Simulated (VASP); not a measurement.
Computed with PBE GGA, VASP's PBE PAW potentials (set 64) (plane waves; VASP).

Input for VASP

File KPOINTS:
```
kpoints
0
M
2 2 2
```

POSCAR:
```
Ir32B
1.0
  7.7436593100   0.0000000000   0.0000000000
  0.0000000000   7.7436593100   0.0000000000
  0.0000000000   0.0000000000   7.7436593100
Ir B
32 1
Direct
  0.5003970000   0.0016260000  -0.0016340000
  0.7500850000   0.2530700000   0.0030960000
  0.7470750000  -0.0022870000   0.2464960000
 -0.0004620000  -0.0036730000  -0.0003370000
  0.2511650000   0.2482690000   0.0013770000
  0.5007100000   0.4962810000   0.0004600000
  0.7481190000   0.7493370000  -0.0016910000
  0.2515090000  -0.0004650000   0.2473190000
  0.5003490000   0.2521900000   0.2484870000
  0.7478280000   0.4991250000   0.2534090000
  0.5037190000   0.0013470000   0.5031470000
  0.7527010000   0.2490470000   0.4968140000
  0.7511990000   0.0004520000   0.7489180000
 -0.0021480000   0.4992700000  -0.0002430000
  0.2481970000   0.7483730000  -0.0003310000
  0.0028170000   0.2506740000   0.2483080000
  0.2482650000   0.4996450000   0.2476990000
  0.4976670000   0.7501100000   0.2467750000
 -0.0001280000  -0.0010770000   0.5016230000
  0.2519280000   0.2514930000   0.5014780000
  0.4990130000   0.5013140000   0.4987490000
  0.7505690000   0.7486390000   0.4995710000
  0.2465740000  -0.0020100000   0.7536840000
  0.4978950000   0.2514960000   0.7511760000
  0.7517500000   0.4998050000   0.7507550000
 -0.0033830000   0.7466610000   0.2476480000
 -0.0027200000   0.4968760000   0.4971040000
  0.2504160000   0.7475610000   0.5035320000
  0.0014190000   0.2503200000   0.7516190000
  0.2481550000   0.5033340000   0.7526500000
  0.5017680000   0.7498460000   0.7526730000
  0.0019120000   0.7512530000   0.7532340000
  0.2510440000   0.4989530000   0.5004130000
```

**INCAR**
```
SYSTEM=Ir32B
PREC=Normal; ENCUT=400; LREAL=Auto
LASPH=.True.; ISYM=0
EDIFF=1E-5; NELM=100; NELMIN=4
ALGO=Fast; LMAXMIX=6
ISMEAR=1; SIGMA=0.1
GGA=PE
IBRION=2; NSW=60; ISIF=2
EDIFFG=-0.03
LWAVE=.False.; LCHARG=.False.
```

POTCAR, in this order: Ir B (PBE.64 set). Program: vasp_std.

Output

### OSZICAR
```
...
RMM:   5    -0.287378499394E+03    0.27165E-01   -0.10475E-01  1471   0.768E-01    0.149E+00
RMM:   6    -0.287382257574E+03   -0.37582E-02   -0.11984E-01  1508   0.776E-01    0.111E+00
RMM:   7    -0.287382732536E+03   -0.47496E-03   -0.54830E-02  1536   0.616E-01    0.557E-01
RMM:   8    -0.287377408539E+03    0.53240E-02   -0.13394E-02  1471   0.356E-01    0.425E-01
RMM:   9    -0.287370860818E+03    0.65477E-02   -0.18573E-02  1464   0.308E-01    0.257E-01
RMM:  10    -0.287370021403E+03    0.83942E-03   -0.72908E-03  1504   0.185E-01    0.127E-01
RMM:  11    -0.287370008529E+03    0.12874E-04   -0.26356E-03  1679   0.111E-01    0.104E-01
RMM:  12    -0.287370008775E+03   -0.24640E-06   -0.53345E-04  1742   0.451E-02    0.869E-02
RMM:  13    -0.287370011169E+03   -0.23938E-05   -0.43998E-04  1503   0.446E-02    0.677E-02
RMM:  14    -0.287370045485E+03   -0.34315E-04   -0.28048E-04  1579   0.330E-02    0.503E-02
RMM:  15    -0.287369983893E+03    0.61592E-04   -0.79566E-05  1321   0.244E-02    0.319E-02
RMM:  16    -0.287369970040E+03    0.13853E-04   -0.40965E-05  1031   0.143E-02    0.234E-02
RMM:  17    -0.287369959534E+03    0.10506E-04   -0.31035E-05   915   0.136E-02    0.164E-02
RMM:  18    -0.287369954670E+03    0.48642E-05   -0.25518E-05   869   0.120E-02
   3 F= -.28736995E+03 E0= -.28736621E+03  d E =-.172958E+01
       N       E                     dE             d eps       ncg     rms          rms(c)
DAV:   1    -0.287369556071E+03    0.40346E-03   -0.17732E-01  1440   0.828E-01    0.778E-02
RMM:   2    -0.287369746382E+03   -0.19031E-03   -0.22789E-03  1392   0.174E-01    0.966E-02
RMM:   3    -0.287369799577E+03   -0.53194E-04   -0.68841E-04  1607   0.670E-02    0.588E-02
RMM:   4    -0.287369800813E+03   -0.12363E-05   -0.13826E-04  1504   0.329E-02    0.617E-02
RMM:   5    -0.287369791019E+03    0.97943E-05   -0.72297E-05  1363   0.223E-02
   4 F= -.28736979E+03 E0= -.28736568E+03  d E =-.172942E+01
       N       E                     dE             d eps       ncg     rms          rms(c)
DAV:   1    -0.287415533695E+03   -0.45733E-01   -0.34730E+01  1392   0.117E+01    0.114E+00
RMM:   2    -0.287469101826E+03   -0.53568E-01   -0.45861E-01  1392   0.273E+00    0.199E+00
RMM:   3    -0.287467687172E+03    0.14147E-02   -0.15561E-01  1643   0.103E+00    0.878E-01
RMM:   4    -0.287468867855E+03   -0.11807E-02   -0.32628E-02  1822   0.437E-01    0.856E-01
RMM:   5    -0.287466434815E+03    0.24330E-02   -0.69578E-03  1540   0.186E-01    0.680E-01
RMM:   6    -0.287465642689E+03    0.79213E-03   -0.10287E-02  1537   0.238E-01    0.440E-01
RMM:   7    -0.287465828799E+03   -0.18611E-03   -0.72311E-03  1489   0.221E-01    0.233E-01
RMM:   8    -0.287465479749E+03    0.34905E-03   -0.16966E-03  1425   0.142E-01    0.170E-01
RMM:   9    -0.287464983448E+03    0.49630E-03   -0.92722E-04  1432   0.817E-02    0.128E-01
RMM:  10    -0.287464729139E+03    0.25431E-03   -0.60902E-04  1446   0.584E-02    0.700E-02
RMM:  11    -0.287464694909E+03    0.34229E-04   -0.23476E-04  1514   0.343E-02    0.501E-02
RMM:  12    -0.287464676625E+03    0.18284E-04   -0.10177E-04  1417   0.223E-02    0.358E-02
RMM:  13    -0.287464672966E+03    0.36597E-05   -0.31963E-05   860   0.142E-02
   5 F= -.28746467E+03 E0= -.28745463E+03  d E =-.948819E-01
       N       E                     dE             d eps       ncg     rms          rms(c)
DAV:   1    -0.287464866821E+03   -0.19020E-03   -0.13284E-01  1440   0.720E-01    0.597E-02
RMM:   2    -0.287465067262E+03   -0.20044E-03   -0.17615E-03  1392   0.158E-01    0.122E-01
RMM:   3    -0.287465066873E+03    0.38855E-06   -0.58684E-04  1644   0.620E-02    0.568E-02
RMM:   4    -0.287465074718E+03   -0.78454E-05   -0.11812E-04  1462   0.272E-02    0.548E-02
RMM:   5    -0.287465073426E+03    0.12923E-05   -0.28315E-05   877   0.133E-02
   6 F= -.28746507E+03 E0= -.28745466E+03  d E =-.952824E-01
       N       E                     dE             d eps       ncg     rms          rms(c)
DAV:   1    -0.287472558219E+03   -0.74835E-02   -0.33524E+00  1392   0.363E+00    0.344E-01
RMM:   2    -0.287476304452E+03   -0.37462E-02   -0.37595E-02  1392   0.775E-01    0.304E-01
RMM:   3    -0.287477312195E+03   -0.10077E-02   -0.13175E-02  1638   0.296E-01    0.215E-01
RMM:   4    -0.287477192557E+03    0.11964E-03   -0.27542E-03  1764   0.137E-01    0.162E-01
RMM:   5    -0.287477053783E+03    0.13877E-03   -0.71961E-04  1577   0.610E-02    0.131E-01
RMM:   6    -0.287476942928E+03    0.11086E-03   -0.81100E-04  1484   0.730E-02    0.795E-02
RMM:   7    -0.287476927645E+03    0.15283E-04   -0.30053E-04  1445   0.554E-02    0.504E-02
RMM:   8    -0.287476906559E+03    0.21086E-04   -0.10964E-04  1495   0.295E-02    0.206E-02
RMM:   9    -0.287476902030E+03    0.45293E-05   -0.29638E-05   880   0.143E-02
   7 F= -.28747690E+03 E0= -.28746625E+03  d E =-.118286E-01
       N       E                     dE             d eps       ncg     rms          rms(c)
DAV:   1    -0.287477177591E+03   -0.27103E-03   -0.17222E+00  1392   0.260E+00    0.240E-01
RMM:   2    -0.287479116315E+03   -0.19387E-02   -0.19413E-02  1392   0.556E-01    0.217E-01
RMM:   3    -0.287479649816E+03   -0.53350E-03   -0.68167E-03  1628   0.211E-01    0.152E-01
RMM:   4    -0.287479598762E+03    0.51053E-04   -0.14140E-03  1760   0.983E-02    0.116E-01
RMM:   5    -0.287479533919E+03    0.64843E-04   -0.38638E-04  1587   0.446E-02    0.966E-02
RMM:   6    -0.287479474526E+03    0.59393E-04   -0.40959E-04  1477   0.521E-02    0.530E-02
RMM:   7    -0.287479470682E+03    0.38434E-05   -0.14889E-04  1459   0.386E-02    0.370E-02
RMM:   8    -0.287479458554E+03    0.12128E-04   -0.51543E-05  1126   0.203E-02    0.150E-02
RMM:   9    -0.287479456195E+03    0.23591E-05   -0.13318E-05   799   0.112E-02
   8 F= -.28747946E+03 E0= -.28746869E+03  d E =-.143828E-01
       N       E                     dE             d eps       ncg     rms          rms(c)
DAV:   1    -0.287480308660E+03   -0.85011E-03   -0.71671E-01  1404   0.170E+00    0.158E-01
RMM:   2    -0.287481301670E+03   -0.99301E-03   -0.91797E-03  1392   0.378E-01    0.197E-01
RMM:   3    -0.287481275480E+03    0.26191E-04   -0.29524E-03  1597   0.151E-01    0.939E-02
RMM:   4    -0.287481302469E+03   -0.26989E-04   -0.84409E-04  1885   0.689E-02    0.917E-02
RMM:   5    -0.287481252120E+03    0.50349E-04   -0.12097E-04  1467   0.238E-02    0.596E-02
RMM:   6    -0.287481233082E+03    0.19038E-04   -0.16606E-04  1470   0.321E-02    0.403E-02
RMM:   7    -0.287481225916E+03    0.71660E-05   -0.77068E-05  1396   0.286E-02
   9 F= -.28748123E+03 E0= -.28747044E+03  d E =-.176972E-02
       N       E                     dE             d eps       ncg     rms          rms(c)
DAV:   1    -0.287481219173E+03    0.13909E-04   -0.22371E-02  1440   0.302E-01    0.327E-02
RMM:   2    -0.287481258354E+03   -0.39181E-04   -0.34097E-04  1393   0.707E-02    0.433E-02
RMM:   3    -0.287481252116E+03    0.62381E-05   -0.12089E-04  1511   0.299E-02    0.177E-02
RMM:   4    -0.287481253204E+03   -0.10881E-05   -0.26204E-05   823   0.144E-02
  10 F= -.28748125E+03 E0= -.28747047E+03  d E =-.179701E-02
       N       E                     dE             d eps       ncg     rms          rms(c)
DAV:   1    -0.287481441082E+03   -0.18897E-03   -0.36858E-01  1392   0.120E+00    0.119E-01
RMM:   2    -0.287481891163E+03   -0.45008E-03   -0.42358E-03  1392   0.257E-01    0.119E-01
RMM:   3    -0.287481941615E+03   -0.50452E-04   -0.14635E-03  1636   0.102E-01    0.724E-02
RMM:   4    -0.287481926359E+03    0.15256E-04   -0.32963E-04  1787   0.461E-02    0.565E-02
RMM:   5    -0.287481904609E+03    0.21750E-04   -0.72980E-05  1268   0.209E-02    0.359E-02
RMM:   6    -0.287481892574E+03    0.12035E-04   -0.80392E-05  1401   0.228E-02    0.198E-02
RMM:   7    -0.287481892957E+03   -0.38395E-06   -0.29226E-05   867   0.168E-02
  11 F= -.28748189E+03 E0= -.28747110E+03  d E =-.639753E-03
```

**OUTCAR**
```
------------------------ aborting loop because EDIFF is reached ----------------------------------------
  FORCE on cell =-STRESS in cart. coord.  units (eV):
  Direction    XX          YY          ZZ          XY          YZ          ZX
  --------------------------------------------------------------------------------------
  Total       22.9722383     22.9948145     22.9915708     -0.0023122      0.0015324     -0.0060856
  in kB       79.2638537     79.3417511     79.3305589     -0.0079779      0.0052873     -0.0209979
  external PRESSURE =      79.3120546 kB  Pullay stress =       0.0000000 kB
  volume of cell :      464.34
      direct lattice vectors                 reciprocal lattice vectors
     7.743659310  0.000000000  0.000000000     0.129137913  0.000000000  0.000000000
     0.000000000  7.743659310  0.000000000     0.000000000  0.129137913  0.000000000
     0.000000000  0.000000000  7.743659310     0.000000000  0.000000000  0.129137913
 POSITION                                       TOTAL-FORCE (eV/Angst)
 -----------------------------------------------------------------------------------
      3.87108      7.74053      0.00084         0.008746      0.002240      0.001786
      5.80681      1.93159      0.00021         0.000425     -0.000350      0.003834
      5.80669      7.74101      1.93586         0.000724     -0.003547     -0.004411
      7.74110      7.74132      7.74357         0.002827     -0.002687      0.009422
      1.93489      1.90394      0.00122        -0.000305      0.002616      0.003323
      3.89979      3.86847      0.00074        -0.006020     -0.000713      0.000234
      5.80651      5.80556      0.00081         0.000978      0.009246      0.002679
      1.93519      7.74048      1.90910        -0.002962      0.000521     -0.004485
      3.87955      1.92587      1.92960        -0.003170     -0.010627     -0.007771
      5.80664      3.86787      1.90721        -0.000780      0.004413      0.011776
      3.89991      7.73991      3.87280         0.000123      0.000846     -0.000667
      5.80663      1.90415      3.87147        -0.002357      0.000070      0.006461
      5.80649      7.74106      5.80938         0.001267     -0.000796      0.002723
      7.71406      3.86905      0.00103         0.001815     -0.003032     -0.001058
      1.93304      5.83320      0.00149         0.011235      0.002615     -0.004317
      7.73591      1.92407      1.92846        -0.005521      0.001419      0.001600
      1.93490      3.86912      1.79995        -0.001998     -0.005666     -0.000163
      3.87816      5.81322      1.92802         0.006833      0.003311      0.003319
      7.71449      7.74010      3.87297        -0.006788      0.002852     -0.002060
      1.93516      1.79522      3.87431        -0.002582      0.010688     -0.016479
      4.00730      3.86882      3.87181         0.006454      0.004054      0.012965
      5.80716      5.83366      3.87208        -0.007783     -0.007381      0.002525
      1.93545      7.74033      5.83794        -0.004390     -0.003587      0.003266
      3.87757      1.92408      5.81704         0.012172      0.004048     -0.000494
      5.80623      3.86901      5.83852         0.000671     -0.002994     -0.017701
      7.73385      5.81238      1.92950        -0.002430      0.005563     -0.005910
      7.60500      3.86894      3.87235         0.004545     -0.003151      0.004096
      1.93526      5.94137      3.87364         0.001938     -0.006405     -0.007062
      7.73361      1.92619      5.81583         0.000753     -0.008758      0.005780
      1.93463      3.86892      5.94526         0.002762     -0.000842      0.003503
      3.88047      5.81190      5.81734        -0.007023      0.005620     -0.004516
      7.73558      5.81364      5.81726        -0.007463     -0.002152     -0.001766
      1.93440      3.86827      3.87261        -0.002696      0.002567     -0.000427
 -----------------------------------------------------------------------------------
    total drift:                                0.003430      0.010343     -0.000968
  FREE ENERGIE OF THE ION-ELECTRON SYSTEM (eV)
  ---------------------------------------------------
  free  energy   TOTEN  =      -287.4818929575 eV

  energy  without entropy=     -287.4495184258  energy(sigma->0) =     -287.47110145

 reached required accuracy - stopping structural energy minimisation
```
(Selected blocks of OUTCAR.)

CONTCAR:
```
Ir32B
   1.00000000000000
     7.7436593100000000    0.0000000000000000    0.0000000000000000
     0.0000000000000000    7.7436593100000000    0.0000000000000000
     0.0000000000000000    0.0000000000000000    7.7436593100000000
  Ir              B
    32     1
Direct
     0.4999026554112594    0.9995953875764154    0.0001090699697605
     0.7498794397652759    0.2494414178941413    0.0000265058586996
     0.7498639610971041    0.9996575568922998    0.2499927605682566
     0.9996696949349859    0.9996973913800662    0.9999888941119455
     0.2498682532282435    0.2458708281506041    0.0001571602826460
     0.5036103327186031    0.4995657718151984    0.0000954469762453
     0.7498406430979485    0.7497180615630944    0.0001042728948806
     0.2499067214482352    0.9995900132824864    0.2465365488151874
     0.5009974454052828    0.2487023147018026    0.2491844675671372
     0.7498577082013148    0.4994887352778144    0.2462925618595755
     0.5036256744341308    0.9995151871671637    0.5001258937879093
     0.7498558246967634    0.2458983215345914    0.4999530178830499
     0.7498386416885647    0.9996642099232859    0.7502111803671964
     0.9961776156498686    0.4996406248955068    0.0001329763069804
     0.2496284276580174    0.7532871630750171    0.0001924904304262
     0.9989993939040865    0.2484705877653620    0.2490377791801012
     0.2498687602230481    0.4996504061682557    0.2324416878665354
     0.5008177375126693    0.7507075577671021    0.2489810127892722
     0.9962337775392138    0.9995403407971585    0.5001466408145749
     0.2499020141462661    0.2318304808729266    0.5003199349134473
     0.5174939181112299    0.4996109234204947    0.4999974693580737
     0.7499244401272784    0.7533471747692917    0.5000327394720450
     0.2499402006703385    0.9995701207889967    0.7538992544219705
     0.5007410253696465    0.2484715744711321    0.7512000062791629
     0.7498047705198788    0.4996353596249439    0.7539742842628253
     0.9987332980613507    0.7505985720935553    0.2491711269360281
     0.9820935796219500    0.4996272399549999    0.5000666325323077
     0.2499148304697880    0.7672557810155065    0.5002338003696148
     0.9987028336502810    0.2487438351944476    0.7510447171982118
     0.2498340464009521    0.4996245406228649    0.7677585149430901
     0.5011152651766857    0.7505365480944117    0.7512397838795409
     0.9989571570529661    0.7507607857725171    0.7512290222726106
     0.2498039120067735    0.4995401856765582    0.5001003448306737
```

**OUTCAR**
```
 val. band max:       10.1024877681   @ k =  -0.2500   0.2500   0.2500

 cond. band min:      10.1317049937   @ k =  -0.2500  -0.2500   0.2500


 Fermi energy:        10.1168362872

 k-point     1 :       0.2500    0.2500    0.2500
  band No.  band energies     occupation
      1      -0.8299      2.00000
      2       0.3461      2.00000
      3       1.2970      2.00000
      4       1.2981      2.00000
      5       1.8245      2.00000
      6       2.1054      2.00000
      7       2.2279      2.00000
      8       2.2285      2.00000
      9       2.4593      2.00000
     10       2.6198      2.00000
     11       2.6201      2.00000
     12       2.7310      2.00000
     13       2.8978      2.00000
     14       2.9018      2.00000
     15       2.9018      2.00000
     16       3.0127      2.00000
     17       3.0136      2.00000
     18       3.3583      2.00000
     19       3.3590      2.00000
     20       3.3910      2.00000
     21       3.4287      2.00000
     22       3.4292      2.00000
     23       3.4545      2.00000
     24       3.5823      2.00000
     25       3.6153      2.00000
     26       3.6161      2.00000
     27       3.6594      2.00000
     28       3.7138      2.00000
     29       3.7148      2.00000
     30       3.8038      2.00000
     31       3.8073      2.00000
     32       3.8085      2.00000
     33       3.8440      2.00000
     34       3.9073      2.00000
     35       3.9079      2.00000
     36       4.1025      2.00000
     37       4.1409      2.00000
     38       4.1413      2.00000
     39       4.4461      2.00000
     40       4.4470      2.00000
     41       4.4717      2.00000
     42       4.5049      2.00000
     43       4.5058      2.00000
     44       4.5658      2.00000
     45       4.7707      2.00000
     46       4.9438      2.00000
     47       4.9447      2.00000
     48       5.0408      2.00000
     49       5.1261      2.00000
     50       5.1271      2.00000
     51       5.2432      2.00000
...
```

At this cut-off the stress carries a Pulay error, which pulls relaxed volumes low. Unless said otherwise, spin-orbit coupling is left out, though it shifts the bands of the heavy elements here.

The cell is a supercell with a defect, built from Ir (fcc): B in an octahedral interstitial site, relaxed at fixed cell as one end of a hop between such sites. The cell is a metal: the band maximum and minimum printed are only the levels on either side of the Fermi energy on this coarse k-mesh, not a band gap. The run is not spin-polarised, so no state with unpaired spins was tried.
